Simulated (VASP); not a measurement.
Crystal: GaBAs2.

```
Ga B As
1.0
     0.00000    2.63180   -2.63180
    -2.63180    2.63180    0.00000
     2.63180    5.26359    2.63180
Ga B As
1 1 2
Direct
  0.00000 0.00000 0.00000
  0.50000 0.50000 0.50000
  0.62500 0.62500 0.12500
  0.12500 0.12500 0.62500
```

The cell comes from a database or a generator and needn't be the stable form of this composition.

- Program: VASP 6.6.1
- Task: relaxation of cell and atoms
- Functional: PBE
- Potentials or basis: VASP PAW PBE potentials, release 64 (Ga_d, B, As)
- Cutoff: 600 eV
- k mesh: 8 × 8 × 8
- Occupations: gaussian, width 0.02 eV
- Spin: no spin polarisation

At the start: pressure 5.0 GPa; volume 18.23 Å³/atom.

How do energy, volume and symmetry change on relaxing?

Over 11 steps the energy falls by 151.7 meV/atom and the volume is 18.67 Å³/atom (+2.4 %); space group R3m (No. 160, to 0.05 Å).

Step by step:
```
step  energy change (eV)  largest force (eV/Å)  pressure (GPa)  volume (Å³)
   1              0.0000                3.2297            4.96        72.91
   2             -0.5113                0.8089           -4.06        79.04
   3             -0.5130                0.9450           -3.71        78.65
   4             -0.5917                0.3260            0.38        74.64
   5             -0.5952                0.1805           -0.42        75.28
   6             -0.6050                0.1727            0.17        74.61
   7             -0.6052                0.1762            0.27        74.49
   8             -0.6068                0.0430           -0.03        74.70
   9             -0.6068                0.0317            0.01        74.68
  10             -0.6068                0.0347           -0.02        74.68
  11             -0.6068                0.0090           -0.02        74.67
```

Final structure:
```
Ga B As
1.0
     0.00000    2.63694   -2.63694
    -2.63694    2.63694    0.00000
     2.70064    5.33758    2.70064
Ga B As
1 1 2
Direct
  0.00080 0.00080 0.99760
  0.50188 0.50188 0.49436
  0.61378 0.61378 0.15866
  0.13354 0.13354 0.59938
```

The PBE cell relaxation behind this (4 atoms in its input) took 13 min of wall time on one MPI rank of Intel Xeon Platinum 8488C (Sapphire Rapids). The command was `mpirun -np 1 vasp_std > vasp.out`. The host was shared, so the time is rough.
